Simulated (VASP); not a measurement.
A convergence study with VASP on HgTe (zinc blende): a few settings are varied, all else stays as given below, so the limit is that of these other settings. The cell's lengths are 1 % over those of the tabulated start and one atom is moved, so it is off equilibrium.

```
CELL_PARAMETERS angstrom
      0.00000     3.26230     3.26230
      3.26230     0.00000     3.26230
      3.26230     3.26230     0.00000
ATOMIC_POSITIONS crystal
  Hg 0.00000 0.00000 0.00000
  Te 0.24071 0.25929 0.25929
```

All values below come from PBE GGA, VASP's PBE PAW potentials (set 64) (plane waves; VASP 6.6.1). The last row used: 550 eV cut-off, 6×6×6 Γ-centred mesh, Gaussian smearing of 0.050 eV, potentials Hg Te.

```json
[
 {"setting": "ALGO = Normal, EDIFF = 1E-2", "E (eV/atom)": "-1.8016", "pressure (GPa)": "1.88", "largest force (eV/Å)": "0.216", "electronic steps": "8"},
 {"setting": "ALGO = Normal, EDIFF = 1E-3", "E (eV/atom)": "-1.8017", "pressure (GPa)": "2.56", "largest force (eV/Å)": "0.216", "electronic steps": "9"},
 {"setting": "ALGO = Normal, EDIFF = 1E-4", "E (eV/atom)": "-1.8017", "pressure (GPa)": "2.54", "largest force (eV/Å)": "0.216", "electronic steps": "9"},
 {"setting": "ALGO = Normal, EDIFF = 1E-5", "E (eV/atom)": "-1.8017", "pressure (GPa)": "2.47", "largest force (eV/Å)": "0.215", "electronic steps": "12"},
 {"setting": "ALGO = Normal, EDIFF = 1E-6", "E (eV/atom)": "-1.8017", "pressure (GPa)": "2.47", "largest force (eV/Å)": "0.215", "electronic steps": "13"},
 {"setting": "ALGO = Normal, EDIFF = 1E-7", "E (eV/atom)": "-1.8017", "pressure (GPa)": "2.47", "largest force (eV/Å)": "0.215", "electronic steps": "15"},
 {"setting": "ALGO = Normal, EDIFF = 1E-8", "E (eV/atom)": "-1.8017", "pressure (GPa)": "2.47", "largest force (eV/Å)": "0.215", "electronic steps": "17"},
 {"setting": "ALGO = Normal, EDIFF = 1E-9", "E (eV/atom)": "-1.8017", "pressure (GPa)": "2.47", "largest force (eV/Å)": "0.215", "electronic steps": "21"},
 {"setting": "ALGO = Fast, EDIFF = 1E-2", "E (eV/atom)": "-1.8022", "pressure (GPa)": "4.40", "largest force (eV/Å)": "0.220", "electronic steps": "7"},
 {"setting": "ALGO = Fast, EDIFF = 1E-3", "E (eV/atom)": "-1.8017", "pressure (GPa)": "2.54", "largest force (eV/Å)": "0.217", "electronic steps": "9"},
 {"setting": "ALGO = Fast, EDIFF = 1E-4", "E (eV/atom)": "-1.8017", "pressure (GPa)": "2.49", "largest force (eV/Å)": "0.217", "electronic steps": "9"},
 {"setting": "ALGO = Fast, EDIFF = 1E-5", "E (eV/atom)": "-1.8017", "pressure (GPa)": "2.53", "largest force (eV/Å)": "0.215", "electronic steps": "11"},
 {"setting": "ALGO = Fast, EDIFF = 1E-6", "E (eV/atom)": "-1.8017", "pressure (GPa)": "2.47", "largest force (eV/Å)": "0.215", "electronic steps": "12"},
 {"setting": "ALGO = Fast, EDIFF = 1E-7", "E (eV/atom)": "-1.8017", "pressure (GPa)": "2.47", "largest force (eV/Å)": "0.215", "electronic steps": "16"},
 {"setting": "ALGO = Fast, EDIFF = 1E-8", "E (eV/atom)": "-1.8017", "pressure (GPa)": "2.47", "largest force (eV/Å)": "0.215", "electronic steps": "18"},
 {"setting": "ALGO = Fast, EDIFF = 1E-9", "E (eV/atom)": "-1.8017", "pressure (GPa)": "2.47", "largest force (eV/Å)": "0.215", "electronic steps": "19"},
 {"setting": "ALGO = All, EDIFF = 1E-2", "E (eV/atom)": "-1.8012", "pressure (GPa)": "2.79", "largest force (eV/Å)": "0.218", "electronic steps": "9"},
 {"setting": "ALGO = All, EDIFF = 1E-3", "E (eV/atom)": "-1.8016", "pressure (GPa)": "2.40", "largest force (eV/Å)": "0.216", "electronic steps": "10"},
 {"setting": "ALGO = All, EDIFF = 1E-4", "E (eV/atom)": "-1.8017", "pressure (GPa)": "2.48", "largest force (eV/Å)": "0.215", "electronic steps": "12"},
 {"setting": "ALGO = All, EDIFF = 1E-5", "E (eV/atom)": "-1.8017", "pressure (GPa)": "2.47", "largest force (eV/Å)": "0.215", "electronic steps": "13"},
 {"setting": "ALGO = All, EDIFF = 1E-6", "E (eV/atom)": "-1.8017", "pressure (GPa)": "2.48", "largest force (eV/Å)": "0.215", "electronic steps": "14"},
 {"setting": "ALGO = All, EDIFF = 1E-7", "E (eV/atom)": "-1.8017", "pressure (GPa)": "2.47", "largest force (eV/Å)": "0.215", "electronic steps": "16"},
 {"setting": "ALGO = All, EDIFF = 1E-8", "E (eV/atom)": "-1.8017", "pressure (GPa)": "2.47", "largest force (eV/Å)": "0.215", "electronic steps": "17"},
 {"setting": "ALGO = All, EDIFF = 1E-9", "E (eV/atom)": "-1.8017", "pressure (GPa)": "2.47", "largest force (eV/Å)": "0.215", "electronic steps": "22"}
]
```

Left out are rungs that failed or repeat a setting and relaxations that didn't move; long series are thinned to 24 rows.

The compound is HgTe in the zinc blende structure. The cell was not relaxed at this level, it is distorted from the ideal structure.
